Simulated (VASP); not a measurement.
Consider the following.

```xyz
2
Lattice="1.4261 -2.4701 0.0000 1.4261 2.4701 0.0000 0.0000 0.0000 4.8919" Properties=species:S:1:pos:R:3 pbc="T T T"
Cd     1.4261     0.8234     1.2230
Cd     1.4261    -0.8234     3.6689
```

Method: PBEsol GGA, VASP's PBE PAW potentials (set 64) (plane waves; VASP). Settings: 500 eV cut-off, 15×15×8 Γ-centred mesh, first-order Methfessel-Paxton smearing of 0.10 eV, potentials Cd.

The ions, cell shape and volume at an external pressure of 20.0 GPa are relaxed. Predict the relaxed structure.

```xyz
2
Lattice="1.4420 -2.4976 0.0000 1.4420 2.4976 0.0000 0.0000 0.0000 4.7621" Properties=species:S:1:pos:R:3 pbc="T T T"
Cd     1.4420     0.8325     1.1905
Cd     1.4420    -0.8325     3.5715
```
Space group P6_3/mmc (194), at a tolerance of 0.03 Å.

How do energy and volume change from the first to the last step?

The energy (σ→0) changes by +5.6 meV/atom and the volume by -0.5 %, in 6 ionic steps.

The compound is Cd in the hcp structure. This run relaxes it under an external pressure of 20 GPa. Symmetry was kept, so distortions that lower it aren't found.
